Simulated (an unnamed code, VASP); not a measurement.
# Cross-check of LiH51C25S5N8O15 (ionic liquid MMIM+ methanesulfonate with Li salt at 400 K) between VASP and the unnamed code, part 2 of 2

Aim: how closely do two programs agree when they are given the same cell, functional and k mesh? The cell is taken from a series of runs on this material, whose earlier steps may have relaxed, scaled, displaced or heated it; both programs get it as it stands.

VASP 6.6.1 and the unnamed code.

So far. Step 2 (unnamed code: single point, PBE): The run ends at a pressure of 3.98 GPa, with forces up to 5.2 eV/Å.

### 3. VASP: single point, PBE

Level of this step: PBE; plane waves and PAW (C, N, H, S, O, Li_sv) (VASP).

The same cell, functional, mesh and smearing now go to VASP, with its own data sets.

Lines of VASP's logs that name or quote its potential files are left out.

INCAR

```
SYSTEM = LiH51C25S5N8O15
PREC = Accurate
ENCUT = 750
EDIFF = 1E-06
NELM = 120
ISMEAR = -1
SIGMA = 0.05
LREAL = Auto
ALGO = Normal
GGA = PE
NBANDS = 461
LORBIT = 11
LWAVE = .FALSE.
LCHARG = .FALSE.
ISIF = 2
LASPH = .TRUE.
GGA_COMPAT = .FALSE.
EFERMI = MIDGAP
```

POSCAR

```
LiH51C25S5N8O15
1.0
   13.0416900000      0.0000000000      0.0000000000
    0.0000000000     13.0416900000      0.0000000000
    0.0000000000      0.0000000000     13.0416900000
C N H S O Li
50 16 102 10 30 2
Direct
    0.3133600000      0.2023800000      0.1868300000
    0.1961200000      0.3462200000      0.1181600000
    0.0924100000      0.3502000000      0.1120300000
    0.9421700000      0.2344900000      0.1360500000
    0.1226800000      0.2023700000      0.1688300000
    0.4291400000      0.6113300000      0.8112200000
    0.3952200000      0.5272000000      0.6530400000
    0.4288300000      0.5276700000      0.5525500000
    0.5719200000      0.6235800000      0.4600400000
    0.5286700000      0.6291300000      0.6473000000
    0.7186500000      0.6851000000      0.9221600000
    0.7998400000      0.8579000000      0.9596300000
    0.8983000000      0.8935400000      0.9402600000
    0.0556000000      0.8160000000      0.8639400000
    0.8799900000      0.7442400000      0.8598400000
    0.3063200000      0.0580300000      0.9618200000
    0.4634600000      0.0798100000      0.8376400000
    0.5216700000      0.1630800000      0.8164900000
    0.5082200000      0.3536600000      0.8494200000
    0.3880100000      0.2157700000      0.9024100000
    0.8081500000      0.3909000000      0.8601300000
    0.7801200000      0.2475400000      0.7279200000
    0.7833400000      0.2430000000      0.6241200000
    0.7690800000      0.3785300000      0.4862000000
    0.7961500000      0.4024300000      0.6743100000
    0.9987600000      0.1310000000      0.9107200000
    0.0641500000      0.0468200000      0.7461000000
    0.1358300000      0.0758500000      0.6712100000
    0.2686900000      0.2129400000      0.6659600000
    0.1449300000      0.1856300000      0.8050800000
[... 174 atom lines left out ...]
    0.8452700000      0.6630200000      0.1539900000
    0.6324800000      0.9987400000      0.0636500000
    0.7978100000      0.0313700000      0.1326500000
    0.7297900000      0.1525800000      0.0167400000
    0.1491400000      0.9371600000      0.3844800000
    0.1234700000      0.6251500000      0.0569100000
```

KPOINTS

```
Automatic mesh
0
Gamma
1 1 1
0 0 0
```

The projector-augmented-wave data sets are C, N, H, S, O and Li_sv (PBE family, release 64).

Command:

```console
$ export OMP_NUM_THREADS=3
$ mpirun -np 1 vasp_gam
```

Numbers of over 12 decimals in the logs are rounded to 6 here.

The log of the run:

```text
[banner, memory and clock lines left out]
running    1 mpi-ranks, on    1 nodes
[...]
Offloading initialized ...    1 GPUs detected
[...]
LDA part: xc-table for (Slater+PW92), standard interpolation
 POSCAR, INCAR and KPOINTS ok, starting setup
[...]
entering main loop
       N       E                     dE             d eps       ncg     rms          rms(c)
DAV:   1     0.618498894954E+04    0.61850E+04   -0.40585E+05   922   0.171E+03
DAV:   2    -0.598930721500E+03   -0.67839E+04   -0.63995E+04  1170   0.359E+02
DAV:   3    -0.130408045196E+04   -0.70515E+03   -0.69851E+03  1148   0.130E+02
DAV:   4    -0.132433084083E+04   -0.20250E+02   -0.20132E+02  1220   0.214E+01
[...]
DAV:  17    -0.120341920528E+04    0.16328E-04   -0.32332E-05  1148   0.161E-02    0.111E-02
DAV:  18    -0.120341920506E+04    0.21588E-06   -0.20130E-05  1220   0.966E-03    0.566E-03
DAV:  19    -0.120341920506E+04    0.49731E-08   -0.34243E-06  1060   0.378E-03
   1 F= -.12034192E+04 E0= -.12034192E+04  d E =-.208360E-09
```

Parts of OUTCAR (step 3):

```text
  FREE ENERGIE OF THE ION-ELECTRON SYSTEM (eV)
  ---------------------------------------------------
  free  energy   TOTEN  =     -1203.4192050590 eV

  energy  without entropy=    -1203.4192050588  energy(sigma->0) =    -1203.41920506
```

The run ends at a pressure of 3.53 GPa, with forces up to 5.1 eV/Å.

### 4. Differences

Known differences besides the potentials themselves: the cutoff is 420 eV in the unnamed code and 750 eV in VASP (PREC = Accurate, projectors in real space). Total energies have different zeros and are not compared.

The two programs side by side:

| quantity | unnamed code | VASP | difference |
| --- | --- | --- | --- |
| pressure (GPa) | 3.98 | 3.53 | +0.45 |
| gap on the k mesh (eV) | 2.383 | 2.398 | -0.015 |

Forces on 8 of the 210 atoms, those with the largest forces and the largest differences (eV/Å; atoms numbered as in POSCAR):

| atom | unnamed code x, y, z | VASP x, y, z |
| --- | --- | --- |
| C11 | -0.447, 0.322, 4.816 | -0.452, 0.319, 4.800 |
| C22 | 0.291, -2.588, 3.242 | 0.283, -2.662, 3.278 |
| C25 | -0.685, 3.628, -1.585 | -0.670, 3.768, -1.608 |
| N58 | -1.381, -4.968, 0.259 | -1.362, -4.926, 0.254 |
| H87 | -0.245, -1.663, -4.004 | -0.246, -1.662, -3.995 |
| O199 | -3.621, 2.119, 2.221 | -3.263, 1.906, 1.945 |
| O204 | 4.100, -0.097, -1.356 | 3.614, -0.160, -1.234 |
| O206 | -2.577, -2.170, -1.001 | -2.255, -1.837, -0.871 |

The forces differ by 84 meV/Å r.m.s., which is 7.6 % of the r.m.s. force of 1.109 eV/Å (both taken over all components). A gap on the mesh is an upper bound, since the band edges may lie between its points.

### 5. Results

```
r.m.s. force difference (single point, PBE) : 7.6 % of the r.m.s. force
```

What this shows: The r.m.s. force difference is 7.6 % of the r.m.s. force (single point, PBE), beyond the 3 % picked in this series as the mark of a large difference. What causes the difference of the single point, PBE pair stays open here. Such differences can come from data sets, numerical settings and the points named under the comparisons, not from the functional's error against experiment.

[Lines on the potential files, build, host, timing and source positions are cut from VASP's logs without a mark.]

[Logs are printed without paths, hosts, clocks, repeated set-up lines and the standing remarks that a program may print on its own settings, such as how far it seeks lower states.]

[Hosts, paths, dates, database ids (printed as entryN), source tags and the programs' standing remarks are cut or masked in the printed files.]

[VASP runs that did not converge can be left out without a line of their own.]
